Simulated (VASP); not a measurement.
These are PBEsol GGA, VASP's PBE PAW potentials (set 64) (plane waves; VASP) values and carry that method's errors.

Input for VASP

**INCAR**
```
! general
SYSTEM               =  ZnS
PREC                 =  Accurate
ENCUT                =  500   ! plane-wave cut-off (eV)
LREAL                =  .FALSE.
LASPH                =  .TRUE.   ! aspherical one-centre terms

! electronic loop
EDIFF                =  1E-6   ! SCF stop (eV)
NELM                 =  100   ! most electronic steps
ALGO                 =  Normal   ! blocked Davidson
LMAXMIX              =  4

! smearing
ISMEAR               =  0   ! Gaussian
SIGMA                =  0.05

! functional
GGA                  =  PS

! ions
IBRION               =  2   ! conjugate gradients
NSW                  =  30
ISIF                 =  3   ! ions, shape and volume
EDIFFG               =  -0.01   ! ionic stop

! output
LWAVE                =  .FALSE.
LCHARG               =  .FALSE.

! other
LATTICE_CONSTRAINTS  =  .FALSE. .FALSE. .TRUE.
```

### POSCAR
```
ZnS
1
    5.1892242138     0.0000000000     0.0000000000
    0.0000000000     3.6749559523     0.0000000000
    0.0000000000     0.0000000000     3.8910405931
Zn S
2 2
Direct
  0.0059179453   0.0000000000   0.0000000000
  0.5059179453   0.5000000000   0.5000000000
  0.2440820547   0.0000000000   0.5000000000
  0.7440820547   0.5000000000   0.0000000000
```

**KPOINTS**
```
Automatic mesh
0
Gamma
4 6 6
0 0 0
```

POTCAR, in this order: Zn S (PBE.64 set). Program: vasp_std.

Output

**OSZICAR**
```
       N       E                     dE             d eps       ncg     rms          rms(c)
DAV:   1     0.233406575737E+03    0.23341E+03   -0.17691E+04  2112   0.197E+03
DAV:   2     0.543079149070E+01   -0.22798E+03   -0.22140E+03  2250   0.377E+02
DAV:   3    -0.154710169489E+02   -0.20902E+02   -0.20775E+02  2520   0.118E+02
DAV:   4    -0.159359699821E+02   -0.46495E+00   -0.46445E+00  2490   0.181E+01
DAV:   5    -0.159447304385E+02   -0.87605E-02   -0.87595E-02  2562   0.244E+00    0.110E+01
DAV:   6    -0.150972004629E+02    0.84753E+00   -0.22722E+00  2892   0.486E+01    0.829E+00
DAV:   7    -0.151264773664E+02   -0.29277E-01   -0.19714E+00  2166   0.855E+00    0.357E+00
DAV:   8    -0.151065028089E+02    0.19975E-01   -0.79172E-02  2878   0.385E+00    0.123E+00
DAV:   9    -0.151054831495E+02    0.10197E-02   -0.23747E-02  2860   0.236E+00    0.267E-01
DAV:  10    -0.151055753175E+02   -0.92168E-04   -0.99566E-04  2526   0.416E-01    0.176E-01
DAV:  11    -0.151056742438E+02   -0.98926E-04   -0.20076E-04  2380   0.172E-01    0.771E-02
DAV:  12    -0.151056725647E+02    0.16791E-05   -0.37691E-05  2574   0.102E-01    0.130E-02
DAV:  13    -0.151056732907E+02   -0.72596E-06   -0.17370E-06  1680   0.124E-02
   1 F= -.15105673E+02 E0= -.15105673E+02  d E =-.151057E+02
```

### OUTCAR
```
------------------------ aborting loop because EDIFF is reached ----------------------------------------
  FORCE on cell =-STRESS in cart. coord.  units (eV):
  Direction    XX          YY          ZZ          XY          YZ          ZX
  --------------------------------------------------------------------------------------
  Total        1.7553362      2.5517068     -0.0092930      0.0000000      0.0000000      0.0000000
  in kB       37.9009909     55.0961193     -0.2006527      0.0000000      0.0000000      0.0000000
  external PRESSURE =      30.9321525 kB  Pullay stress =       0.0000000 kB
  volume of cell :       74.20
      direct lattice vectors                 reciprocal lattice vectors
     5.189224214  0.000000000  0.000000000     0.192707033  0.000000000  0.000000000
     0.000000000  3.674955952  0.000000000     0.000000000  0.272112105  0.000000000
     0.000000000  0.000000000  3.891040593     0.000000000  0.000000000  0.257000660
  FREE ENERGIE OF THE ION-ELECTRON SYSTEM (eV)
  ---------------------------------------------------
  free  energy   TOTEN  =       -15.1056732907 eV

  energy  without entropy=      -15.1056732907  energy(sigma->0) =      -15.10567329

 reached required accuracy - stopping structural energy minimisation
```
(Selected blocks of OUTCAR.)

The compound is ZnS in the zinc blende structure. This cell is a film held at an in-plane strain of -3 % and -3 %.
